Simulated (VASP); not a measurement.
# VGeB (VGeB in the AlB2 type) (P-6m2) in VASP: a series of runs

VGeB (VGeB in the AlB2 type) is run at these levels: PBEsol; tasks: single point, relaxation of cell and atoms.

Program: VASP 6.6.1. These are calculated values, not measurements. Logs are shortened: lines on timing, memory, paths and dates and some standing lists are left out, and cuts for length are marked.

## Step 1: The cell of the first run

Symmetry: P-6m2, No. 187, hexagonal system. The conventional cell has a = 3.500 Å, b = 3.500 Å, c = 3.220 Å, α = 90.00°, β = 90.00°, γ = 120.00°. Within 3.4 Å of V (site symmetry -6m2) lie 6 B at 2.58 Å and 6 Ge at 2.58 Å and 2 V at 3.22 Å. Within 2.7 Å of B (site symmetry -6m2) lie 3 Ge at 2.02 Å and 6 V at 2.58 Å. Ge (site symmetry -6m2) has 3 B at 2.02 Å and 6 V at 2.58 Å within 2.7 Å.

## Step 2: Single point, PBEsol

INCAR reads:

```
SYSTEM = VGeB
  ALGO = Normal
  EDIFF = 1E-6
  ENCUT = 520
  GGA = PS
  ISIF = 2
  ISMEAR = 0
  LASPH = .TRUE.
  LCHARG = .FALSE.
  LREAL = .FALSE.
  LWAVE = .FALSE.
  NBANDS = 22
  NELM = 60
  PREC = Accurate
  SIGMA = 0.1
```

KPOINTS reads:

```
k-points
0
G
  9 9 10
  0 0 0
```

POSCAR reads:

```
VGeB
1.0
    3.4999849061     -0.0000027860      0.0000000000
   -1.7499900403      3.0310772345      0.0000000000
    0.0000000000      0.0000000000      3.2204879069
V B Ge
1 1 1
Direct
    0.0000000000      0.0000000000      0.0000000000
    0.3333333333      0.6666666667      0.5000000000
    0.6666666667      0.3333333333      0.5000000000
```

Potentials or basis: VASP PAW PBE potentials, release 64 (V_sv, B, Ge_d).

Started as:

```sh
cat potpaw_PBE.64/V_sv/POTCAR potpaw_PBE.64/B/POTCAR potpaw_PBE.64/Ge_d/POTCAR > POTCAR
mpirun -np 1 vasp_std > vasp.out
```

OUTCAR:

```text
SYSTEM = VGeB
   EDIFF = 1E-6
   ENCUT = 520
   GGA = PS
   ISIF = 2
   ISMEAR = 0
   LASPH = .TRUE.
   LREAL = .FALSE.
   NELM = 60
   PREC = Accurate

 ion  position               nearest neighbor table
   1  0.000  0.000  0.000-   3 2.58   3 2.58   3 2.58   3 2.58   3 2.58   3 2.58
   2  0.333  0.667  0.500-   3 2.02   3 2.02   3 2.02
   3  0.667  0.333  0.500-   2 2.02   2 2.02   2 2.02   1 2.58   1 2.58   1 2.58   1 2.58   1 2.58
                             1 2.58

  LATTYP: Found a hexagonal cell.
 ALAT       =     3.4999849061
 C/A-ratio  =     0.9201433701

  Lattice vectors:

 A1 = (   3.4999849061,  -0.0000027860,   0.0000000000)
 A2 = (  -1.7499900403,   3.0310772345,   0.0000000000)
 A3 = (   0.0000000000,   0.0000000000,   3.2204879069)

Analysis of symmetry for initial positions (statically):
=====================================================================
 Subroutine PRICEL returns:
 Original cell was already a primitive cell.

 Routine SETGRP: Setting up the symmetry group for a
 hexagonal supercell.

 Subroutine GETGRP returns: Found 12 space group operations
 (whereof 12 operations were pure point group operations)
 out of a pool of 24 trial point group operations.

The static configuration has the point symmetry D_3h.

Analysis of symmetry for dynamics (positions and initial velocities):
=====================================================================
 Subroutine PRICEL returns:
 Original cell was already a primitive cell.

 Routine SETGRP: Setting up the symmetry group for a
 hexagonal supercell.

 Subroutine GETGRP returns: Found 12 space group operations
 (whereof 12 operations were pure point group operations)
 out of a pool of 24 trial point group operations.

The dynamic configuration has the point symmetry D_3h.

 Subroutine INISYM returns: Found 12 space group operations
 (whereof 12 operations are pure point group operations),
 and found     1 'primitive' translations

----------------------------------------------------------------------------------------

                                     Primitive cell

  volume of cell :      34.1653

  direct lattice vectors                    reciprocal lattice vectors
     3.499984906 -0.000002786  0.000000000     0.285715649  0.164957704  0.000000000
    -1.749990040  3.031077235  0.000000000     0.000000263  0.329915862  0.000000000
     0.000000000  0.000000000  3.220487907     0.000000000  0.000000000  0.310511956

  length of vectors
     3.499984906  3.499984906  3.220487907     0.329915862  0.329915862  0.310511956

  position of ions in fractional coordinates (direct lattice)
     0.000000000  0.000000000  0.000000000
     0.333333333  0.666666667  0.500000000
     0.666666667  0.333333333  0.500000000

  ion indices of the primitive-cell ions
   primitive index   ion index
                 1           1
                 2           2
                 3           3

----------------------------------------------------------------------------------------

 KPOINTS: k-points

Automatic generation of k-mesh.
 Grid dimensions read from file:
 generate k-points for:    9    9   10

 Generating k-lattice:

  Cartesian coordinates                     Fractional coordinates (reciprocal lattice)
     0.031746183  0.018328634  0.000000000     0.111111111  0.000000000  0.000000000
     0.000000029  0.036657318  0.000000000     0.000000000  0.111111111  0.000000000
     0.000000000  0.000000000  0.031051196     0.000000000  0.000000000  0.100000000

  Length of vectors
     0.036657318  0.036657318  0.031051196

  Shift w.r.t. Gamma in fractional coordinates (k-lattice)
     0.000000000  0.000000000  0.000000000

 Subroutine IBZKPT returns following result:
 ===========================================

 Found     72 irreducible k-points:

 Following reciprocal coordinates:
            Coordinates               Weight
  0.000000  0.000000  0.000000      1.000000
  0.111111  0.000000  0.000000      6.000000
  0.222222  0.000000  0.000000      6.000000
  0.333333  0.000000  0.000000      6.000000
  0.444444  0.000000  0.000000      6.000000
  0.111111  0.111111  0.000000      6.000000
[... 16 lines left out ...]
  0.333333  0.222222  0.100000     24.000000
  0.333333  0.333333  0.100000      4.000000
 [... further k-points ...]
   k-points           NKPTS =     72   k-points in BZ     NKDIM =     72   number of bands    NBANDS=     22
   number of dos      NEDOS =    301   number of ions     NIONS =      3
   total plane-waves  NPLWV =  18816
   dimension x,y,z NGX =    28 NGY =   28 NGZ =   24
   dimension x,y,z NGXF=    56 NGYF=   56 NGZF=   48
   ions per type =               1   1   1
   NGX,Y,Z   is equivalent  to a cutoff of  13.30, 13.30, 12.39 a.u.
   NGXF,Y,Z  is equivalent  to a cutoff of  26.60, 26.60, 24.78 a.u.
 SYSTEM =  VGeB
   PREC   = accura    normal or accurate (medium, high low for compatibility)
   ISTART =      0    job   : 0-new  1-cont  2-samecut
[... 38 lines left out ...]
 non-spin polarized calculation
 Gauss-broadening in eV      SIGMA  =   0.10
  energy-cutoff  :      520.00
  volume of cell :       34.17
 maximum number of plane-waves:       944
 NGX is ok and might be reduce to    28
   NGX = 13   NGY = 13   NGZ = 11

 number of electron      29.9999983 magnetization

 Free energy of the ion-electron system (eV)
  ---------------------------------------------------
  ext. energy  EPLUGINS =         0.00000000
  ---------------------------------------------------
  free energy    TOTEN  =       -20.52857129 eV

  energy without entropy =      -20.51496154  energy(sigma->0) =      -20.52176642

 E-fermi :  10.4608     XC(G=0): -12.8518

 val. band max:       10.4515816530   @ k =   0.1111   0.0000   0.4000
 cond. band min:      10.4681439398   @ k =   0.2222   0.1111   0.5000
 fundamental gap:      0.0165622868
 Fermi energy:        10.4607668738

 k-point     1 :       0.0000    0.0000    0.0000
  band No.  band energies     occupation
      1     -54.0042      2.00000
      2     -28.0385      2.00000
      3     -27.9697      2.00000
      4     -27.9697      2.00000
      5     -15.0514      2.00000
      6     -15.0451      2.00000
[... 14 lines left out ...]
     21      13.3513      0.00000
     22      16.3397      0.00000

 k-point     2 :       0.1111    0.0000    0.0000
  band No.  band energies     occupation
      1     -54.0037      2.00000
      2     -28.0378      2.00000
      3     -27.9767      2.00000
      4     -27.9713      2.00000
      5     -15.0499      2.00000
      6     -15.0441      2.00000
[... 14 lines left out ...]
     21      14.4017      0.00000
     22      16.6885      0.00000

 k-point     3 :       0.2222    0.0000    0.0000
  band No.  band energies     occupation
      1     -54.0024      2.00000
      2     -28.0361      2.00000
      3     -27.9942      2.00000
      4     -27.9753      2.00000
      5     -15.0516      2.00000
      6     -15.0360      2.00000
[... 14 lines left out ...]
     21      16.3059      0.00000
     22      16.8181      0.00000

 k-point     4 :       0.3333    0.0000    0.0000
  band No.  band energies     occupation
      1     -54.0009      2.00000
      2     -28.0341      2.00000
      3     -28.0141      2.00000
      4     -27.9799      2.00000
      5     -15.0550      2.00000
      6     -15.0253      2.00000
[... 14 lines left out ...]
     21      16.0089      0.00000
     22      17.8538      0.00000

 k-point     5 :       0.4444    0.0000    0.0000
  band No.  band energies     occupation
      1     -53.9999      2.00000
      2     -28.0328      2.00000
      3     -28.0270      2.00000
      4     -27.9829      2.00000
      5     -15.0574      2.00000
      6     -15.0183      2.00000
[... 417 lines left out ...]
 k-point    22 :       0.2222    0.2222    0.1000
  band No.  band energies     occupation
      1     -53.9995      2.00000
      2     -28.0424      2.00000
      3     -28.0138      2.00000
      4     -27.9887      2.00000
      5     -15.0398      2.00000
      6     -15.0322      2.00000
[... 14 lines left out ...]
     21      16.1093      0.00000
     22      18.1321      0.00000

 k-point    23 :       0.3333    0.2222    0.1000
  band No.  band energies     occupation
      1     -53.9988      2.00000
      2     -28.0413      2.00000
      3     -28.0184      2.00000
      4     -27.9963      2.00000
      5     -15.0389      2.00000
      6     -15.0221      2.00000
[... 14 lines left out ...]
     21      17.2632      0.00000
     22      18.5982      0.00000

 k-point    24 :       0.3333    0.3333    0.1000
  band No.  band energies     occupation
      1     -53.9985      2.00000
      2     -28.0409      2.00000
      3     -28.0115      2.00000
      4     -28.0074      2.00000
      5     -15.0300      2.00000
      6     -15.0218      2.00000
[... 14 lines left out ...]
     21      17.1217      0.00000
     22      18.8606      0.00000

 [... further k-points ...]

------------------------ aborting loop because EDIFF is reached ----------------------------------------

  FORCE on cell =-STRESS in cart. coord.  units (eV):
  Direction    XX          YY          ZZ          XY          YZ          ZX
  --------------------------------------------------------------------------------------
  -------------------------------------------------------------------------------------
  Total        0.0283522      0.0283522      0.0530962      0.0000000     -0.0000000      0.0000000
  in kB        1.3295734      1.3295734      2.4899438      0.0000000     -0.0000000      0.0000000
  external PRESSURE =       1.7163635 kB  Pullay stress =       0.0000000 kB

 VOLUME and BASIS-vectors are now :
 -----------------------------------------------------------------------------
  energy-cutoff  :      520.00
  volume of cell :       34.17
      direct lattice vectors                 reciprocal lattice vectors
     3.499984906 -0.000002786  0.000000000     0.285715649  0.164957704  0.000000000
    -1.749990040  3.031077235  0.000000000     0.000000263  0.329915862  0.000000000
     0.000000000  0.000000000  3.220487907     0.000000000  0.000000000  0.310511956

 POSITION                                       TOTAL-FORCE (eV/Angst)
 -----------------------------------------------------------------------------------
      0.00000      0.00000      0.00000        -0.000000      0.000000      0.000000
      0.00000      2.02072      1.61024         0.000000     -0.000000      0.000000
      1.74999      1.01036      1.61024        -0.000000      0.000000      0.000000
 -----------------------------------------------------------------------------------
    total drift:                                0.000002     -0.000001      0.000000

  FREE ENERGIE OF THE ION-ELECTRON SYSTEM (eV)
  ---------------------------------------------------
  free  energy   TOTEN  =       -20.5285712929 eV

  energy  without entropy=      -20.5149615374  energy(sigma->0) =      -20.52176642
```

Run time: 22 s. Hardware: 1 thread of Intel Xeon 6975P-C (Granite Rapids), shared host; peak memory 0.19 GiB.

What came out:

- Free energy: -20.5286 eV
- Pressure: 0.2 GPa
- Band gap on the k mesh: zero (band 15 reaches 11.12 eV, above the bottom of band 16 at 9.44 eV)

Levels at points of the mesh, in eV from the Fermi level:
```tsv
k point	band 12	band 13	band 14	band 15	band 16	band 17	band 18	band 19
(0.00, 0.00, 0.00)	-4.20	-2.62	-2.08	-0.03	-0.03	1.02	1.47	1.47
(0.00, 0.00, 0.50)	-2.32	-2.32	-1.85	-1.85	-1.02	-1.02	0.80	3.39
```

Caveat: the PAW data sets were made with another functional, which shifts forces and pressure a little.

## Step 3: Relaxation of cell and atoms, PBEsol

This run uses another cell than the first one, of 14.46 Å³/atom, 1.269 times its volume.

INCAR reads:

```
SYSTEM = VGeB
PREC = Accurate
ENCUT = 600
EDIFF = 1E-6
ISMEAR = 0
SIGMA = 0.1
LREAL = .FALSE.
LASPH = .TRUE.
NELM = 80
ALGO = Normal
ISIF = 3
LWAVE = .FALSE.
LCHARG = .FALSE.
GGA = PS
IBRION = 2
NSW = 100
EDIFFG = -0.05
```

KPOINTS reads:

```
regular mesh
0
G
  6 6 6
  0 0 0
```

POSCAR reads:

```
VGeB
1.0
    3.6265700000      0.0000000000      0.0000000000
   -1.8132800000      3.1407000000      0.0000000000
    0.0000000000      0.0000000000      3.8079000000
V B Ge
1 1 1
Direct
    0.0000000000      0.0000000000      0.0000000000
    0.3333333300      0.6666666700      0.5000000000
    0.6666666700      0.3333333300      0.5000000000
```

Potentials or basis: VASP PAW PBE potentials, release 64 (V_sv, B, Ge_d).

Started as:

```sh
cat potpaw_PBE.64/V_sv/POTCAR potpaw_PBE.64/B/POTCAR potpaw_PBE.64/Ge_d/POTCAR > POTCAR
mpirun -np 1 vasp_std > vasp.out
```

It took 90 s on 1 thread of Intel Xeon 6975P-C (Granite Rapids), shared host; peak memory 0.19 GiB.

The run converged. Its results:

* Free energy: -20.5229 eV
* Relaxed volume: 11.41 Å³/atom
* Relaxed cell: a = 3.503 Å, b = 3.503 Å, c = 3.221 Å, α = 90.00°, β = 90.00°, γ = 120.00°
* Space group after relaxing (to 0.05 Å): P-6m2 (No. 187)
* Energy gained by relaxing: 282.2 meV/atom
* Ionic steps: 8
* Pressure after relaxing: 0.0 GPa
* Band gap on the k mesh: zero (band 15 reaches 10.96 eV, above the bottom of band 16 at 9.44 eV)

Step by step:
```
step  energy change (eV)  largest force (eV/Å)  pressure (GPa)  volume (Å³)
   1              0.0000                0.0000          -22.70        43.37
   2             -0.4212                0.0000           24.90        31.74
   3             -0.6734                0.0000            0.09        35.50
   4             -0.8011                0.0000            0.70        34.67
   5             -0.8418                0.0000            1.95        34.01
   6             -0.8434                0.0000            2.16        33.82
   7             -0.8432                0.0000           -2.30        34.65
   8             -0.8465                0.0000           -0.05        34.23
```

Final structure:
```
CELL_PARAMETERS angstrom
3.50302 0.00000 0.00000
-1.75151 3.03371 0.00000
0.00000 0.00000 3.22125
ATOMIC_POSITIONS crystal
V 0.00000 0.00000 0.00000
B 0.33333 0.66667 0.50000
Ge 0.66667 0.33333 0.50000
```

Levels at points of the mesh, in eV from the Fermi level:
```
           k point  band 11  band 12  band 13  band 14  band 15  band 16  band 17  band 18  band 19
(0.00, 0.00, 0.00)    -4.20    -4.20    -2.61    -2.08    -0.02    -0.02     0.99     1.47     1.47
(0.50, 0.00, 0.00)   -10.38    -4.93    -3.42    -2.80    -0.25     0.15     0.41     2.52     3.34
(0.00, 0.00, 0.50)    -8.43    -2.32    -2.32    -1.86    -1.86    -1.00    -1.00     0.80     3.38
(0.50, 0.00, 0.50)    -8.78    -5.61    -5.26    -4.48     0.43     0.78     1.21     1.84     2.22
```

Caveat: the volume moved by over 15 % at a fixed basis, so the end points are rough; the PAW data sets were made with another functional, which shifts forces and pressure a little; the relaxation stopped at a loose force limit of 0.05 eV/Å, so its end isn't a converged minimum.

## Step 4: Relaxation of cell and atoms, PBEsol

INCAR reads:

```
PREC = Accurate
ENCUT = 600
EDIFF = 1E-6
ISMEAR = 0
SIGMA = 0.1
LREAL = F
LASPH = T
NELM = 100
ALGO = Normal
ISIF = 3
LWAVE = F
LCHARG = F
GGA = PS
IBRION = 2
NSW = 100
EDIFFG = -0.005
```

KPOINTS reads:

```
regular mesh
0
Gamma
  9 9 10
```

POSCAR reads:

```
VGeB
1.0
    3.5032702058     -0.0000027886      0.0000000000
   -1.7516326879      3.0339223888      0.0000000000
    0.0000000000      0.0000000000      3.2174258936
V B Ge
1 1 1
Direct
    0.0000000000      0.0000000000      0.0000000000
    0.3333333333      0.6666666667      0.5000000000
    0.6666666667      0.3333333333      0.5000000000
```

Started as:

```sh
cat potpaw_PBE.64/V_sv/POTCAR potpaw_PBE.64/B/POTCAR potpaw_PBE.64/Ge_d/POTCAR > POTCAR
mpirun -np 1 vasp_std > vasp.out
```

Run time: 2.2 min. Hardware: 1 thread of Intel Xeon 6975P-C (Granite Rapids), shared host; peak memory 0.21 GiB.

It converged, with:

| Item | Value |
| --- | --- |
| Free energy | -20.5294 eV |
| Relaxed volume | 11.40 Å³/atom |
| Relaxed cell | a = 3.500 Å, b = 3.500 Å, c = 3.224 Å, α = 90.00°, β = 90.00°, γ = 120.00° |
| Space group after relaxing (to 0.05 Å) | P-6m2 (No. 187) |
| Energy gained by relaxing | 0.0 meV/atom |
| Ionic steps | 11 |
| Pressure after relaxing | 0.0 GPa |
| Band gap on the k mesh | zero (band 15 reaches 11.10 eV, above the bottom of band 16 at 9.43 eV) |

The path:
```
step  energy change (eV)  largest force (eV/Å)  pressure (GPa)  volume (Å³)
   1              0.0000                0.0000           -0.25        34.20
   2              0.0000                0.0000            0.46        34.11
   3              0.0000                0.0000            0.14        34.16
   4             -0.0001                0.0000            0.09        34.18
   5             -0.0001                0.0000            0.10        34.19
   6             -0.0001                0.0000           -0.05        34.22
   7             -0.0001                0.0000            0.08        34.21
   8             -0.0001                0.0000           -0.11        34.22
   9             -0.0001                0.0000            0.05        34.21
  10             -0.0001                0.0000           -0.07        34.21
  11             -0.0001                0.0000            0.00        34.21
```

Final structure:
```xyz
3
Lattice="3.5004 0.0000 0.0000 -1.7502 3.0315 0.0000 0.0000 0.0000 3.2241" Properties=species:S:1:pos:R:3 pbc="T T T"
V     0.0000    0.0000    0.0000
B     0.0000    2.0210    1.6120
Ge    1.7502    1.0105    1.6120
```

Levels at points of the mesh, in eV from the Fermi level:
| k point | band 11 | band 12 | band 13 | band 14 | band 15 | band 16 | band 17 | band 18 | band 19 |
| --- | --- | --- | --- | --- | --- | --- | --- | --- | --- |
| (0.00, 0.00, 0.00) | -4.19 | -4.19 | -2.61 | -2.09 | -0.03 | -0.03 | 1.03 | 1.47 | 1.47 |
| (0.00, 0.00, 0.50) | -8.43 | -2.32 | -2.32 | -1.85 | -1.85 | -1.01 | -1.01 | 0.79 | 3.40 |

Caveat: the PAW data sets were made with another functional, which shifts forces and pressure a little.

## Step 5: Overview

| task | cell | k mesh | cutoff (eV) | gap on the mesh (eV) | pressure (GPa) | relaxed volume (Å³/atom) |
| --- | --- | --- | --- | --- | --- | --- |
| single point | a = 3.500, b = 3.500, c = 3.220 Å, angles 90.0, 90.0, 120.0°, 3 atoms | 9 × 9 × 10 | 520 | none | 0.2 | - |
| relaxation of cell and atoms | relaxed from a = 3.627, b = 3.627, c = 3.808 Å, angles 90.0, 90.0, 120.0°, 3 atoms | 6 × 6 × 6 | 600 | none | 0.0 | 11.41 |
| relaxation of cell and atoms | relaxed from a = 3.503, b = 3.503, c = 3.217 Å, angles 90.0, 90.0, 120.0°, 3 atoms | 9 × 9 × 10 | 600 | none | 0.0 | 11.40 |

Alike in all rows: level PBEsol; potentials or basis VASP PAW PBE potentials, release 64 (V_sv, B, Ge_d); no spin polarisation; smearing gaussian 0.1 eV.

Caveats: the PAW data sets were made with another functional, which shifts forces and pressure a little; the volume moved by over 15 % at a fixed basis, so the end points are rough (some runs); the relaxation stopped at a loose force limit of 0.05 eV/Å, so its end isn't a converged minimum (some runs).

Absolute energies hang on the potentials; compare differences alone.
